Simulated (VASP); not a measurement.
# Al32GaH9C3O48 in VASP: single point with PBE+D3(BJ)

Aim: the single point of Al32GaH9C3O48 with PBE+D3(BJ).

All numbers are computed with VASP 6.6.1; they aren't measurements. Logs are shortened: lines on timing, memory, paths and dates and some standing lists are left out, and cuts for length are marked.

**1. The slab as given**

The cell holds a slab with vacuum, 93 atoms: a = 9.518 Å, b = 9.518 Å, c = 23.672 Å, α = 90.00°, β = 90.00°, γ = 120.00°.

The cell was built by a generator and needn't be a form met in nature.

**2. Single point, PBE+D3(BJ)**

Input file INCAR:

```
SYSTEM = Al32GaH9C3O48
  PREC = Accurate
  ENCUT = 400
  EDIFF = 1E-6
  ISMEAR = 0
  SIGMA = 0.05
  LREAL = Auto
  LASPH = .True.
  NELM = 60
  ALGO = Fast
  ISIF = 2
  LWAVE = .False.
  LCHARG = .False.
  GGA = PE
  IVDW = 12
  NBANDS = 261
  ISYM = 0
  LUSENCCL = .False.
```

Input file KPOINTS:

```
regular mesh
0
Gamma
  1 1 1
  0 0 0
```

Input file POSCAR:

```
Al32GaH9C3O48
1.0
    9.5180000000      0.0000000000      0.0000000000
   -4.7590000000      8.2428297932      0.0000000000
    0.0000000000      0.0000000000     23.6715122133
Al O C H Ga
32 48 3 9 1
Direct
    0.0000000000      0.0000000000      0.1970793680
    0.3333333333      0.1666666667      0.3800137447
    0.3333333333      0.1666666667      0.2678822892
    0.1666666667      0.3333333333      0.4508166659
    0.0000000000      0.0000000000      0.3593494775
    0.3333333333      0.1666666667      0.1056121796
    0.1666666667      0.3333333333      0.1764151008
    0.1666666667      0.3333333333      0.2885465564
    0.0000000000      0.5000000000      0.1970793680
    0.3333333333      0.6666666667      0.3800137447
    0.3333333333      0.6666666667      0.2678822892
    0.1666666667      0.8333333333      0.4508166659
    0.0000000000      0.5000000000      0.3593494775
    0.3333333333      0.6666666667      0.1056121796
    0.1666666667      0.8333333333      0.1764151008
    0.1666666667      0.8333333333      0.2885465564
    0.5000000000      0.0000000000      0.1970793680
    0.8333333333      0.1666666667      0.3800137447
    0.8333333333      0.1666666667      0.2678822892
    0.6666666667      0.3333333333      0.4508166659
    0.5000000000      0.0000000000      0.3593494775
    0.8333333333      0.1666666667      0.1056121796
    0.6666666667      0.3333333333      0.1764151008
    0.6666666667      0.3333333333      0.2885465564
    0.5000000000      0.5000000000      0.1970793680
    0.8333333333      0.6666666667      0.3800137447
    0.8333333333      0.6666666667      0.2678822892
    0.6666666667      0.8333333333      0.4508166659
    0.5000000000      0.5000000000      0.3593494775
    0.8333333333      0.6666666667      0.1056121796
    0.6666666667      0.8333333333      0.1764151008
    0.6666666667      0.8333333333      0.2885465564
    0.1531200000      0.0000000000      0.1410136402
    0.0000000000      0.1531200000      0.1410136402
    0.3468800000      0.3468800000      0.1410136402
    0.4864533333      0.1666666667      0.3239480170
    0.3333333333      0.3197866667      0.3239480170
    0.1802133333      0.0135466667      0.3239480170
    0.3468800000      0.0000000000      0.4154152053
    0.0000000000      0.3468800000      0.4154152053
    0.1531200000      0.1531200000      0.4154152053
    0.0135466667      0.3333333333      0.2324808286
    0.1666666667      0.1802133333      0.2324808286
    0.3197866667      0.4864533333      0.2324808286
    0.1531200000      0.5000000000      0.1410136402
    0.0000000000      0.6531200000      0.1410136402
    0.3468800000      0.8468800000      0.1410136402
    0.4864533333      0.6666666667      0.3239480170
    0.3333333333      0.8197866667      0.3239480170
    0.1802133333      0.5135466667      0.3239480170
    0.3468800000      0.5000000000      0.4154152053
    0.0000000000      0.8468800000      0.4154152053
    0.1531200000      0.6531200000      0.4154152053
    0.0135466667      0.8333333333      0.2324808286
    0.1666666667      0.6802133333      0.2324808286
    0.3197866667      0.9864533333      0.2324808286
    0.6531200000      0.0000000000      0.1410136402
    0.5000000000      0.1531200000      0.1410136402
    0.8468800000      0.3468800000      0.1410136402
    0.9864533333      0.1666666667      0.3239480170
    0.8333333333      0.3197866667      0.3239480170
    0.6802133333      0.0135466667      0.3239480170
    0.8468800000      0.0000000000      0.4154152053
    0.5000000000      0.3468800000      0.4154152053
    0.6531200000      0.1531200000      0.4154152053
    0.5135466667      0.3333333333      0.2324808286
    0.6666666667      0.1802133333      0.2324808286
    0.8197866667      0.4864533333      0.2324808286
    0.6531200000      0.5000000000      0.1410136402
    0.5000000000      0.6531200000      0.1410136402
    0.8468800000      0.8468800000      0.1410136402
    0.9864533333      0.6666666667      0.3239480170
    0.8333333333      0.8197866667      0.3239480170
    0.6802133333      0.5135466667      0.3239480170
    0.8468800000      0.5000000000      0.4154152053
    0.5000000000      0.8468800000      0.4154152053
    0.6531200000      0.6531200000      0.4154152053
    0.5135466667      0.8333333333      0.2324808286
    0.6666666667      0.6802133333      0.2324808286
    0.8197866667      0.9864533333      0.2324808286
    0.6666666667      0.8333333333      0.5340390635
    0.4350414982      0.5189037861      0.5343748123
    0.8711697791      0.7876590122      0.5343574630
    0.7384177332      0.9565552149      0.5492775540
    0.5434450081      0.7818622615      0.5492776436
    0.7181377431      0.7615823338      0.5492776419
    0.3496799398      0.5590200935      0.5223664395
    0.4492088948      0.5288884048      0.5803433016
    0.3789237084      0.3904747207      0.5231699361
    0.8581642905      0.7722907994      0.5802438446
    0.9589498749      0.7525349353      0.5204880554
    0.9236733177      0.9169229594      0.5250695665
    0.6531200000      0.6531200000      0.4956128701
```

Potentials or basis: VASP PAW PBE potentials, release 64 (Al, O, C, H, Ga_d).

The run is started by

```console
> cat potpaw_PBE.64/Al/POTCAR potpaw_PBE.64/O/POTCAR potpaw_PBE.64/C/POTCAR potpaw_PBE.64/H/POTCAR potpaw_PBE.64/Ga_d/POTCAR > POTCAR
> mpirun -np 1 vasp_gam > vasp.out
```

OUTCAR:

```text
SYSTEM = Al32GaH9C3O48
   PREC = Accurate
   ENCUT = 400
   EDIFF = 1E-6
   ISMEAR = 0
   LREAL = Auto
   LASPH = .True.
   NELM = 60
   ISIF = 2
   GGA = PE
   IVDW = 12
   ISYM = 0
 IVDW          = 12

 ion  position               nearest neighbor table
   1  0.000  0.000  0.197-  80 1.85  43 1.85  54 1.85  71 1.97  34 1.97  33 1.97   7 2.79  31 2.79
                            15 2.79  27 3.22   3 3.22  19 3.22
   2  0.333  0.167  0.380-  41 1.85  64 1.85  39 1.85  37 1.97  38 1.97  36 1.97   3 2.65  29 2.79
                             5 2.79  21 2.79   4 3.22  12 3.22  20 3.22
   3  0.333  0.167  0.268-  43 1.85  66 1.85  56 1.85  37 1.97  38 1.97  36 1.97   2 2.65   8 2.79
                            16 2.79  24 2.79  25 3.22   1 3.22  17 3.22
   4  0.167  0.333  0.451-  41 1.85  51 1.85  40 1.85   2 3.22  10 3.22  18 3.22
   5  0.000  0.000  0.359-  38 1.85  73 1.85  60 1.85  41 1.97  52 1.97  63 1.97  26 2.79   2 2.79
                            18 2.79   8 3.22  32 3.22  16 3.22
   6  0.333  0.167  0.106-  35 1.85  33 1.85  58 1.85   7 3.22  15 3.22  23 3.22
   7  0.167  0.333  0.176-  35 1.85  34 1.85  45 1.85  43 1.97  44 1.97  42 1.97   8 2.65   1 2.79
                            25 2.79   9 2.79   6 3.22  14 3.22  22 3.22
   8  0.167  0.333  0.289-  37 1.85  60 1.85  50 1.85  43 1.97  44 1.97  42 1.97   7 2.65   3 2.79
                            11 2.79  19 2.79   5 3.22  29 3.22  13 3.22
   9  0.000  0.500  0.197-  68 1.85  55 1.85  42 1.85  59 1.97  46 1.97  45 1.97  15 2.79  23 2.79
                             7 2.79  19 3.22  11 3.22  27 3.22
  10  0.333  0.667  0.380-  53 1.85  76 1.85  51 1.85  49 1.97  50 1.97  48 1.97  11 2.65  21 2.79
[... 73 lines left out ...]
  66  0.514  0.333  0.232-   3 1.85  25 1.85  24 1.97  23 1.97
  67  0.667  0.180  0.232-  19 1.85  17 1.85  24 1.97  23 1.97
  68  0.820  0.486  0.232-   9 1.85  27 1.85  24 1.97  23 1.97
  69  0.653  0.500  0.141-  30 1.85  23 1.85  25 1.97
  70  0.500  0.653  0.141-  31 1.85  14 1.85  25 1.97
  71  0.847  0.847  0.141-  30 1.85  31 1.85   1 1.97
  72  0.986  0.667  0.324-  13 1.85  16 1.85  26 1.97  27 1.97
  73  0.833  0.820  0.324-   5 1.85  32 1.85  26 1.97  27 1.97
  74  0.680  0.514  0.324-  29 1.85  24 1.85  26 1.97  27 1.97
  75  0.847  0.500  0.415-  20 1.85  26 1.85  13 1.97
  76  0.500  0.847  0.415-  10 1.85  28 1.85  21 1.97
  77  0.653  0.653  0.415-  28 1.85  26 1.85  93 1.90  29 1.97
  78  0.514  0.833  0.232-  11 1.85  17 1.85  32 1.97  31 1.97
  79  0.667  0.680  0.232-  27 1.85  25 1.85  32 1.97  31 1.97
  80  0.820  0.986  0.232-   1 1.85  19 1.85  32 1.97  31 1.97
  81  0.667  0.833  0.534-  85 1.08  84 1.08  86 1.08  93 1.89  28 1.97
  82  0.435  0.519  0.534-  87 1.09  89 1.09  88 1.09  93 2.03
  83  0.871  0.788  0.534-  91 1.09  92 1.09  90 1.09  86 1.40  93 2.03
  84  0.738  0.957  0.549-  81 1.08
  85  0.543  0.782  0.549-  81 1.08
  86  0.718  0.762  0.549-  81 1.08  83 1.40  93 1.56
  87  0.350  0.559  0.522-  82 1.09
  88  0.449  0.529  0.580-  82 1.09
  89  0.379  0.390  0.523-  82 1.09
  90  0.858  0.772  0.580-  83 1.09
  91  0.959  0.753  0.520-  83 1.09
  92  0.924  0.917  0.525-  83 1.09
[... 275 lines left out ...]
   IMIX   =      4    mixing-type and parameters
     AMIX     =   0.40;   BMIX     =  1.00
     AMIX_MAG =   1.60;   BMIX_MAG =  1.00
  volume/ion in A,a.u.               =      19.97       134.76
  Fermi-wavevector in a.u.,A,eV,Ry     =   0.995828  1.881842 13.492530  0.991673
  Thomas-Fermi vector in A             =   2.127875
   LORBIT       =      0    0 simple, 1 ext, 2 COOP (PROOUT), +10 PAW based schemes
   GGA     = PE    functional components
   LHFCALC =     F    Hartree Fock is set to
   AEXX    =    0.0000 exact exchange contribution
   IVDW    =    12    specifies the selected vdW correction
   LEPSILON=     F    determine dielectric tensor
   LRPA    =     F    only Hartree local field effects (RPA)
 non-spin polarized calculation
 RMM-DIIS sequential band-by-band and
 Gauss-broadening in eV      SIGMA  =   0.05
  energy-cutoff  :      400.00
  volume of cell :     1857.15
 maximum number of plane-waves:     16839
 NGX is ok and might be reduce to    64
   NGX = 31   NGY = 31   NGZ = 77

 number of electron     417.9999990 magnetization

 Free energy of the ion-electron system (eV)
  ---------------------------------------------------
  ext. energy  EPLUGINS =         0.00000000
  ---------------------------------------------------
  free energy    TOTEN  =      -622.20868077 eV

  energy without entropy =     -622.20330580  energy(sigma->0) =     -622.20599329

 E-fermi :   0.8189     XC(G=0):  -5.6041

 val. band max:        0.7397962385   @ k =   0.0000   0.0000   0.0000
 cond. band min:       0.8960687053   @ k =   0.0000   0.0000   0.0000
 fundamental gap:      0.1562724669
 Fermi energy:         0.8189207418

 k-point     1 :       0.0000    0.0000    0.0000
  band No.  band energies     occupation
      1     -19.3882      2.00000
      2     -18.9494      2.00000
      3     -18.1724      2.00000
      4     -18.1636      2.00000
      5     -18.1153      2.00000
      6     -18.0729      2.00000
[... 213 lines left out ...]
    220       4.0373      0.00000
    221       4.5406      0.00000
 [bands above 221 left out]

------------------------ aborting loop because EDIFF is reached ----------------------------------------

 Edisp (eV)  -15.31079

 E8    (eV) :    -5.8835

  FORCE on cell =-STRESS in cart. coord.  units (eV):
  Direction    XX          YY          ZZ          XY          YZ          ZX
  --------------------------------------------------------------------------------------
  -------------------------------------------------------------------------------------
  Total      -6.82354    -6.57366   -72.39505   -10.05624    -3.94384     2.92347
  in kB      -5.88671    -5.67114   -62.45560    -8.67557    -3.40237     2.52209
  external pressure =      -24.67 kB  Pullay stress =        0.00 kB

 VOLUME and BASIS-vectors are now :
 -----------------------------------------------------------------------------
  energy-cutoff  :      400.00
  volume of cell :     1857.15
      direct lattice vectors                 reciprocal lattice vectors
     9.518000000  0.000000000  0.000000000     0.105064089  0.060658780 -0.000000000
    -4.759000000  8.242829793  0.000000000     0.000000000  0.121317560  0.000000000
     0.000000000  0.000000000 23.671512213     0.000000000 -0.000000000  0.042244872

 POSITION                                       TOTAL-FORCE (eV/Angst)
 -----------------------------------------------------------------------------------
      0.00000      0.00000      4.66517        -0.003590      0.014720     -2.042642
      2.37950      1.37380      8.99550        -0.136566     -0.271305      0.641059
      2.37950      1.37380      6.34118        -0.045545     -0.049524     -0.103262
      0.00000      2.74761     10.67151        -0.080020     -0.114166     -6.428607
      0.00000      0.00000      8.50635        -0.310715      0.065241      2.260194
      2.37950      1.37380      2.50000        -0.000224     -0.001311      6.555659
[... 85 lines left out ...]
      4.42789      7.55804     12.42919         0.003770     -0.204193     -0.468330
      3.10820      5.38356     11.73191         3.639276    -10.505388      1.341831
 -----------------------------------------------------------------------------------
    total drift:                                0.001143      0.001075     -0.008497

  FREE ENERGIE OF THE ION-ELECTRON SYSTEM (eV)
  ---------------------------------------------------
  free  energy   TOTEN  =      -637.5194738242 eV

  energy  without entropy=     -637.5140988479  energy(sigma->0) =     -637.51678634
```

It took 3.9 min on 1 × NVIDIA H100 80GB with 1 thread of AMD EPYC 7R13 (Zen 3), shared host; peak memory 1.9 GiB.

Results:

- Free energy: -637.5195 eV
- Largest force: 14.532 eV/Å
- Band gap on the k mesh: 0.16 eV, direct
- Dispersion energy per atom: -0.165 eV

Forces in eV/Å, atoms in the order of the input:
```
Al   -0.004   0.015  -2.043
Al   -0.137  -0.271   0.641
Al   -0.046  -0.050  -0.103
Al   -0.080  -0.114  -6.429
Al   -0.311   0.065   2.260
Al    0.000  -0.001   6.556
Al   -0.008  -0.005  -0.781
Al   -0.090  -0.040   0.086
Al    0.030   0.004  -2.044
Al   -0.048   0.365   0.807
Al   -0.089   0.035  -0.055
Al   -0.005  -0.040  -6.222
Al    0.271   0.064   1.908
Al   -0.003   0.001   6.554
Al    0.011  -0.002  -0.782
Al    0.102   0.017   0.097
Al    0.000  -0.010  -2.034
Al    0.271  -0.439   0.852
Al    0.045  -0.071  -0.019
Al    0.445  -0.645  -6.305
Al    0.201  -0.440   2.194
Al    0.002   0.002   6.557
Al    0.005  -0.014  -0.809
Al    0.069  -0.131  -0.058
Al   -0.021   0.000  -2.076
Al    1.507   0.427  -0.365
Al    0.078   0.085  -0.213
Al   -4.674   9.286 -10.154
Al   -0.823  -0.864   1.021
Al    0.001   0.001   6.555
Al   -0.009   0.015  -0.792
Al   -0.099   0.162  -0.007
O     1.897   0.600  -1.447
O    -1.471   1.343  -1.451
O    -0.426  -1.943  -1.444
O     0.085  -0.020  -0.045
O     0.186   0.182  -0.065
O    -0.146   0.020  -0.145
O    -1.963  -0.486   1.441
O     1.444  -1.246   1.471
O     0.531   2.045   1.548
O    -0.119   0.151   0.099
O    -0.046  -0.145   0.114
O     0.188   0.026   0.130
O     1.900   0.603  -1.451
O    -1.472   1.341  -1.447
O    -0.427  -1.948  -1.450
O     0.463  -0.223   0.052
O    -0.069   0.105  -0.292
O    -0.152  -0.023  -0.149
O    -1.416  -0.376   1.113
O     1.085  -1.556   1.121
O     0.362   1.869   1.448
O    -0.121   0.118   0.147
O    -0.094  -0.166   0.089
O     0.165   0.044   0.114
O     1.896   0.600  -1.449
O    -1.469   1.347  -1.445
O    -0.432  -1.944  -1.443
O     0.155   0.016  -0.267
O    -0.021   0.259  -0.049
O    -0.170   0.053  -0.273
O    -1.583  -0.646   0.945
O     1.526  -0.782   1.492
O     0.286   2.175   1.448
O    -0.082   0.154   0.173
O    -0.081  -0.125   0.124
O     0.114   0.025   0.188
O     1.897   0.601  -1.438
O    -1.463   1.343  -1.443
O    -0.430  -1.949  -1.446
O    -0.015  -0.229  -0.086
O    -0.057  -0.218   0.061
O    -0.354   0.174   0.316
O    -2.357  -0.415   1.607
O     1.356  -1.605   0.977
O     0.495   1.575   1.600
O    -0.082   0.112   0.119
O    -0.042  -0.178   0.166
O     0.185  -0.010   0.111
C    -5.560   2.106   1.367
C     0.535  -0.957   0.103
C     5.388  -0.894  -0.424
H     0.322   0.506  -0.401
H    -0.859   0.611   0.249
H    -1.791   1.525   3.689
H     0.050   0.566  -0.278
H     0.061  -0.056   0.267
H     0.243  -0.440  -0.075
H     0.581  -0.151   0.360
H     1.136  -0.160  -0.016
H     0.004  -0.204  -0.468
Ga    3.639 -10.505   1.342
```

Levels at points of the mesh, in eV from the valence-band top:
```csv
k point,band 205,band 206,band 207,band 208,band 209,band 210,band 211,band 212,band 213,band 214
"(0.00, 0.00, 0.00)",-0.35,-0.10,-0.04,-0.03,0.00,0.16,0.40,0.79,0.79,0.79
```

Caveat: the cutoff is under 1.25 times the usual one of these potentials, so pressure, stress and relaxed cells hold a basis-set (Pulay) error.
